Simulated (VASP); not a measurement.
## A VASP 6.6.1 single-point calculation on LuP

INCAR

```
NELM = 70
ENCUT = 520
PREC = Accurate
LCHARG = .FALSE.
ISIF = 2
IBRION = -1
LREAL = .FALSE.
SIGMA = 0.02
LASPH = .TRUE.
GGA = PE
NSW = 0
ISMEAR = -5
LWAVE = .FALSE.
NBANDS = 14
EDIFF = 1E-7
```

KPOINTS

```
KPOINTS created by Atomic Simulation Environment
0
Gamma
2 1 1
0 0 0
```

POSCAR

```
Lu P
 1.0000000000000000
     0.0000000000000000    3.0687482069000001    3.0687482069000001
     2.9153107966000000    0.0000000000000000    3.0687482069000001
     2.9153107966000000    3.0687482069000001    0.0000000000000000
 Lu  P
   1   1
Cartesian
  0.0000000000000000  0.0000000000000000  0.0000000000000000
  1.4576553983000000  1.5343741034499998  1.5343741034499998
```

The recommended PBE PAW datasets give the neutral cell 14 valence electrons.

Command

```
mpirun -np 1 vasp_std
```

Standard output (part)

```
POSCAR found type information on POSCAR LuP
 POSCAR found :  2 types and       2 ions
 LDA part: xc-table for (Slater+PW92), standard interpolation
|     Your reciprocal lattice and k-lattice belong to different lattice       |
|     classes:                                                                |
|        The reciprocal lattice is body-centered tetragonal,                  |
|        whereas your k-lattice is base-centered monoclinic.                  |
|     Results are often still useful ...                                      |
|     EEEEEEE  RRRRRR   RRRRRR   OOOOOOO  RRRRRR      ###     ###     ###     |
|     E        R     R  R     R  O     O  R     R     ###     ###     ###     |
|     E        R     R  R     R  O     O  R     R     ###     ###     ###     |
|     EEEEE    RRRRRR   RRRRRR   O     O  RRRRRR       #       #       #      |
|     E        R    R   R    R   O     O  R    R      ###     ###     ###     |
|     EEEEEEE  R     R  R     R  OOOOOOO  R     R     ###     ###     ###     |
|     IBZKPT: tetrahedron method fails for NKPT<4. NKPT = 2                   |
|       ---->  I REFUSE TO CONTINUE WITH THIS SICK JOB ... BYE!!! <----       |
```

VASP stopped before the first electronic step.

Question: Find the fault in these files.

Answer: Tetrahedra on too few k points. VASP stopped before the first electronic step.

Timing: the VASP run behind this (2 atoms in its input) lasted 1.2 s of wall time on one MPI rank of Intel Xeon Platinum 8488C. The host was shared, so the time is rough.
